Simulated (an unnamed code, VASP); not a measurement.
# HfTeSe: VASP beside the unnamed code, part 2 of 2

One calculation is typed for both programs; each brings its own data sets. How far apart do they land? The cell is taken from a series of runs on this material, whose earlier steps may have relaxed, scaled, displaced or heated it; both programs get it as it stands.

VASP 6.6.1 and the unnamed code.

So far: The starting structure; VASP: zone-centre phonons, PBEsol.

## 3. The unnamed code: zone-centre phonons, PBEsol

Level of this step: the unnamed code beside VASP: Kohn-Sham DFT, plane waves, PBEsol (unnamed code).

The unnamed code runs on its PAW soft_1 files.

The same cell, functional, mesh and smearing now go to the unnamed code, which takes its cutoff from its data sets.

Input file input.yaml:

```yaml
crystal:
  lattice:
    - [3.7926951833, 0.0, 0.0]
    - [-1.8963475917, 3.2845703776, 0.0]
    - [0.0, 0.0, 30.0]
  atoms:
    - { symbol: Hf, position: [0.0, 0.0, 0.3364625827] }
    - { symbol: Se, position: [0.3333333333, 0.6666666667, 0.3858626261] }
    - { symbol: Te, position: [0.6666666667, 0.3333333333, 0.2743414579] }
  periodic: [true, true, false]
kpoints:
  mp_grid: { grid: [12, 12, 1] }
hamiltonian:
  xc: pbesol
  pseudopotentials: { kind: paw, paw: { folder: soft_1 }, xc_functional: pbe }
scf:
  occupations: { method: methfessel_paxton, width: 0.2 }
output:
  eigenvalues: true
phonons:
  method: dfpt
```

On the command line:

```sh
$ dft run input.yaml --threads 4 --pin off --max-ram 16384MiB --backend cpu --events-out ev --progress --plain --runs-dir out
```

Numbers of over 12 decimals in the logs are rounded to 6 here.

The log of the run:

```text
Engine: dft, x86_64-unknown-linux-gnu
Pseudopotentials: kind: paw
Pseudopotential: Hf, paw, valence charge 26, recommended cutoff 420 eV (normal), soft_1/Hf.paw
Pseudopotential: Se, paw, valence charge 16, recommended cutoff 420 eV (normal), soft_1/Se.paw
Pseudopotential: Te, paw, valence charge 16, recommended cutoff 420 eV (normal), soft_1/Te.paw
Functional definition: PBEsol
  exchange = pbesol_x
  correlation = pbesol_c
Crystal: 3 atoms, lattice volume = 373.721 Å³
Basis set: ecut = 420 eV, 7301 PW (Γ), exchange–correlation on 54×54×432 points (8 copies of the dense FFT grid, shifted against one another)
Bands: 35, of which v1, the nominal top of the filled ones, is band 29 counted from 1 (28 counted from 0)
Symmetry: 6 space group operations
k-points: 43 of 144 (irreducible under 2 space group operations, time reversal used)
Non-local potential: Hf, projectors of the file, l = 0: 3, l = 1: 2, l = 2: 2, l = 3: 3
Non-local potential: Se, projectors of the file, l = 0: 2, l = 1: 2, l = 2: 3, l = 3: 1
Non-local potential: Te, projectors of the file, l = 0: 2, l = 1: 2, l = 2: 2, l = 3: 1
PAW form: soft (Blöchl's): semilocal exchange-correlation on the pseudo side does not see the compensation charge
PAW frozen core: Hf, regenerated for the run's functional, and the local potential with it (the file was generated under x = pbe(κ = 0.804, μ = 0.219515), c = pbe(β = 0.066725))
PAW frozen core: Se, regenerated for the run's functional, and the local potential with it (the file was generated under x = pbe(κ = 0.804, μ = 0.219515), c = pbe(β = 0.066725))
PAW frozen core: Te, regenerated for the run's functional, and the local potential with it (the file was generated under x = pbe(κ = 0.804, μ = 0.219515), c = pbe(β = 0.066725))
PAW one-centre angular grid: Hf, 590 points (default); XC on 64 Gauss nodes
PAW one-centre angular grid: Se, 590 points (default); XC on 64 Gauss nodes
PAW one-centre angular grid: Te, 590 points (default); XC on 64 Gauss nodes
Initial density: superposition of atomic densities (neutral atoms: chi_scale 0, normalization atom)
Initial wavefunctions: pseudopotential atomic-orbital guess
Functional: x = pbesol(κ = 0.804, μ = 0.123457), c = pbesol(β = 0.046)
iter 1 solved again at ethr=2.31e-3 eV; its pass at ethr=3.10e-3 eV (dr2=1.34e0 eV) is discarded
SCF iter   1: F=—  HF=-27928.126189 eV  |F-HF|=—  |Δ(HF+E_count)|=         —  Δρ=1.57e-2  dr2=1.36e0  ethr=2.31e-3  ⟨swp⟩=1.0  Hψ=10770  notcnv=0
preconditioner: auto → LDOS  [insulator: Δε(μ)=0.292 eV  Ē_g=11.622 eV  σ=0.200 eV  W_gap=0.73  n_scr=48 (ndim 8)  ℏωp=10.5 eV  f_vac=0.759  D(μ)=0.47/eV (n_scr^D=4)  ε∞_Penn≈1.8  β→1.0]
SCF iter   2: F=—  HF=-27928.128052 eV  |F-HF|=—  |Δ(HF+E_count)|=   1.86e-3  S|Δr|=    0.00e0  Δρ=1.25e-2  dr2=1.23e0  ethr=2.31e-3  ⟨swp⟩=4.7  Hψ=4545  notcnv=0  defer=25
SCF iter   3: F=—  HF=-27927.745501 eV  |F-HF|=—  |Δ(HF+E_count)|=   3.83e-1  S|Δr|=    0.00e0  Δρ=2.57e-3  dr2=6.59e-2  ethr=2.12e-3  ⟨swp⟩=3.7  Hψ=3788  notcnv=0  defer=48
SCF iter   4: F=—  HF=-27927.725950 eV  |F-HF|=—  |Δ(HF+E_count)|=   1.96e-2  S|Δr|=    0.00e0  Δρ=9.01e-4  dr2=2.76e-3  ethr=1.14e-4  ⟨swp⟩=2.8  Hψ=3070  notcnv=0  defer=48
SCF iter   5: F=—  HF=-27927.725244 eV  |F-HF|=—  |Δ(HF+E_count)|=   7.06e-4  S|Δr|=    0.00e0  Δρ=2.59e-4  dr2=5.74e-4  ethr=4.75e-6  ⟨swp⟩=3.0  Hψ=3269  notcnv=0  defer=48
SCF iter   6: F=—  HF=-27927.725192 eV  |F-HF|=—  |Δ(HF+E_count)|=   5.23e-5  S|Δr|=    0.00e0  Δρ=1.02e-4  dr2=4.18e-5  ethr=9.90e-7  ⟨swp⟩=3.0  Hψ=2924  notcnv=0  defer=48
SCF iter   7: F=—  HF=-27927.725200 eV  |F-HF|=—  |Δ(HF+E_count)|=   8.63e-6  S|Δr|=    0.00e0  Δρ=3.57e-5  dr2=2.64e-6  ethr=7.21e-8  ⟨swp⟩=3.3  Hψ=3101  notcnv=0  defer=48
SCF iter   8: F=—  HF=-27927.725287 eV  |F-HF|=—  |Δ(HF+E_count)|=   8.67e-5  S|Δr|=    0.00e0  Δρ=1.02e-5  dr2=2.49e-7  ethr=4.55e-9  ⟨swp⟩=3.6  Hψ=3558  notcnv=0  defer=48
SCF iter   9: F=—  HF=-27927.725288 eV  |F-HF|=—  |Δ(HF+E_count)|=   1.22e-6  S|Δr|=    0.00e0  Δρ=2.33e-6  dr2=1.51e-8  ethr=4.29e-10  ⟨swp⟩=3.0  Hψ=2632  notcnv=0  defer=48
SCF iter  10: F=—  HF=-27927.725288 eV  |F-HF|=—  |Δ(HF+E_count)|=   1.34e-7  S|Δr|=    0.00e0  Δρ=6.86e-7  dr2=1.19e-9  ethr=2.60e-11  ⟨swp⟩=3.1  Hψ=2935  notcnv=0  defer=48
SCF iter  11: F=—  HF=-27927.725288 eV  |F-HF|=—  |Δ(HF+E_count)|=   2.15e-8  S|Δr|=    0.00e0  Δρ=1.68e-7  dr2=1.25e-10  ethr=2.06e-12  ⟨swp⟩=3.1  Hψ=3086  notcnv=0  defer=48
SCF iter  12: F=—  HF=-27927.725288 eV  |F-HF|=—  |Δ(HF+E_count)|=  3.78e-10  S|Δr|=    0.00e0  Δρ=5.39e-8  dr2=2.45e-11  ethr=1.00e-12  ⟨swp⟩=3.1  Hψ=2609  notcnv=0  defer=48
SCF iter  13: F=-27927.725288 eV  HF=-27927.725288 eV  |F-HF|=2.07e-10  |Δ(HF+E_count)|=  3.20e-10  S|Δr|=    0.00e0  Δρ=1.92e-8  dr2=1.18e-12  ethr=1.00e-12  ⟨swp⟩=21.9  Hψ=11461  notcnv=0
SCF 1 converged in 13 iterations: F = -27927.725288 eV  dr2 = 1.18e-12
  greatest PAW one-centre occupation: 1.000 electrons in one spin orbital (limit 2), on the Se atom at site 1 (counted from 0), in its partial waves of l = 2
DFPT response loops at Γ: preconditioner auto → none (partly filled bands, converged f_vac=0.766); β = 0.50; Broyden in place of MSR1
SCF converged after 13 iterations
Stability not checked: this state was not tested for a lower state beside it, because cold or Methfessel-Paxton smearing, or corrected tetrahedra, fill the levels in a way that the test cannot read (fill_not_monotonic; see scf.lower_state_search)
Free energy (F): -27927.725288 eV
Harris-Foulkes:  -27927.725288 eV  (|F-HF|=2.07e-10)
Internal energy: -27927.721626 eV  (E = F + TS)
E sigma→0 (E₀):  -27927.724373 eV
Entropy (-TS):   -0.003662 eV (-1.221 meV/atom)
Fermi energy:    -4.810328 eV
Step filling:    the computed levels leave a gap of 0.0000 eV = 0.0 smearing widths at the electron count; against every level under it full and every level over it empty, smearing changes F+E_penalty+E_count by -2.713 meV and its σ→0 estimate by -1.797 meV
--- Per-component energies (eV) ---
  E_band       = -1694.463626
  E_kinetic    = 690.338107
  E_local      = -157104.903901  (includes V_loc(G=0)·N_el)
  E_nonlocal   = -217.193536
  E_hartree    = 78015.819006
  E_xc         = -469.903874
  E_vxc        = -445.842776  (∫ρ·V_xc dr)
  E_paw        = -14257.011718  (= ΣΔE_a)
  E_vpaw       = -648.499504  (= ΣTr[D̂ρ^β])
  E_aug_tail   = -0.000186  (compensation charges beyond the density's cutoff)
  E_ewald      = 65412.500156
  E_core_change = 2.634319  (= ΣΔE_core)
  E_smearing   = -0.003662  (= −TS)
  E_closure    = -0.000000  (closes the sum)
  Σ components = -27927.725288   (vs F -27927.725288, Δ=0.00e0)
--- Band table (eV; the first three rows and the last of 43) ---
  k-point 0: bands = [... 25 lower, -7.6344, -6.6204, -4.4794, -4.4794, -3.8554, -3.8554, -3.5480, -1.2714, ... 2 higher]
  k-point 1: bands = [... 25 lower, -7.6132, -6.4192, -5.2814, -4.8544, -3.8268, -3.4630, -3.2381, -1.1384 (-1.1384°), ... 2 higher]
  k-point 2: bands = [... 25 lower, -7.5710, -6.5927, -6.0945, -5.3285, -4.0546, -2.9590, -2.8971, -1.4191 (-1.4191°), ... 2 higher]
  k-point 42: bands = [... 25 lower, -8.2118, -7.7408, -7.3776, -6.7806, -3.4718, -2.9979, -2.0380, -1.2219, ... 2 higher]
  ° read free of the cell's end (the report's vacuum.weakly_bound_levels)
--- Phonons (Γ-DFPT): 6 representative perturbations + reference, on 43 of 144 k-points (Σ response iterations 28) ---
  k mesh reduced under 2 symmetry operations, with k and −k counted as one. Each operation leaves every solved perturbation unchanged. A smaller set is not used because it would not reduce the number of displacements times k-points to solve
  ASR residual: 1.536e-4 → 0.000e0 eV/Å²; symmetrization residual: 5.417e-5 eV/Å²
  ASR residual per site (eV/Å²): 4.89e-5 1.21e-5 1.54e-4
  Γ frequencies (cm⁻¹): 0.00 0.00 0.00 91.11 91.11 141.90 141.90 159.40 210.67
  non-analytic LO–TO correction: not included (Born effective charges unavailable; polar crystals: no LO–TO splitting at Γ)
```

Elapsed: 69 s, on 4 threads of Intel Xeon 6975P-C (Granite Rapids), shared host; peak memory 2.2 GiB.

## 4. Differences

Known differences besides the potentials themselves: the unnamed code cuts the interaction across the vacuum, VASP repeats the sheet without a dipole correction; the data sets hold 58 valence electrons in the unnamed code (on its PAW soft_1 files) and 22 in VASP; the cutoff is 420 eV in the unnamed code and 500 eV in VASP; the unnamed code makes its cores anew for this functional, VASP keeps those of its PBE data sets. Total energies have different zeros and are not compared.

Both answers:

| quantity | unnamed code | VASP | difference |
| --- | --- | --- | --- |
| optical mode 1 to 2 (cm⁻¹) | 91.1 | 90.7 | +0.42 % |
| optical mode 3 to 4 (cm⁻¹) | 141.9 | 141.7 | +0.14 % |
| optical mode 5 (cm⁻¹) | 159.4 | 159.6 | -0.14 % |
| optical mode 6 (cm⁻¹) | 210.7 | 210.6 | +0.02 % |

Modes are paired by rising frequency, not by their patterns, so a pair may set unlike modes beside each other; they are those without the splitting of longitudinal modes. Where the cell holds vacuum, a pressure given here is an average over it and none of the material.

## 5. Summary of results

```yaml
r_m_s_difference_of_the_optical_zone_centre_modes_each_program_s_sorted_by_frequency_zone_centre_phonons_pbesol: 0.27 cm⁻¹
```

The r.m.s. difference of the optical zone-centre modes, each program's sorted by frequency is 0.27 cm⁻¹ (zone-centre phonons, PBEsol). The data sets hold unlike numbers of valence electrons (58 in the unnamed code and 22 in VASP), so part of the differences may come from the potentials. How closely two codes agree says nothing of how well the functional describes the real material.

[Lines on the potential files, build, host, timing and source positions are cut from VASP's logs without a mark.]

[Logs are printed without paths, hosts, clocks, repeated set-up lines and the standing remarks that a program may print on its own settings, such as how far it seeks lower states.]

[Hosts, paths, dates, database ids (printed as entryN), source tags and the programs' standing remarks are cut or masked in the printed files.]

[VASP runs that did not converge can be left out without a line of their own.]
